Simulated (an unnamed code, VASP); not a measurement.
**Ta2NF2: VASP beside the unnamed code**

```
Ta N F
1.0
     2.93753    0.00000    0.00000
    -1.46876    2.54397    0.00000
     0.00000    0.00000   35.26632
Ta N F
2 1 2
Direct
  0.33333 0.66667 0.52055
  0.66667 0.33333 0.44354
  0.00000 0.00000 0.48205
  0.00000 0.00000 0.56318
  0.00000 0.00000 0.40091
```

Alike in both runs: task single point; functional PBE; dispersion D3(BJ); k mesh 15 × 15 × 1; occupations gaussian, width 0.1 eV; no spin polarisation.

```csv
,VASP,unnamed code
version,VASP 6.6.1,unnamed code
potentials or method,"VASP PAW PBE potentials, release 64 (Ta_pv, N, F)","scalar-relativistic, plane waves, PAW"
plane-wave cutoff (eV),520,420
valence electrons in the cell,41,45
```

|  | VASP | unnamed code | unnamed code less VASP |
| --- | --- | --- | --- |
| gap on the k mesh at the Fermi level (eV) | none | none | - |
| rms of the force components (eV/Å) | 0.014 | 0.000 | -0.0140 |
| dispersion energy (meV/atom) | -235.8 | -235.8 | +0.03 |
| work function, face that differs most (eV) | 3.99 | 4.04 | +0.050 |

Atom by atom the forces differ by 0.014 eV/Å (rms over components). A gap of «none» marks a metal or a gap that the smearing closes. The two sets of potentials don't hold the same shells in valence.

Caveats: an odd number of electrons without spin polarisation forces a metal; a magnetic or distorted state may lie lower. The runs have no spin-orbit coupling, so splittings on Ta are missing.
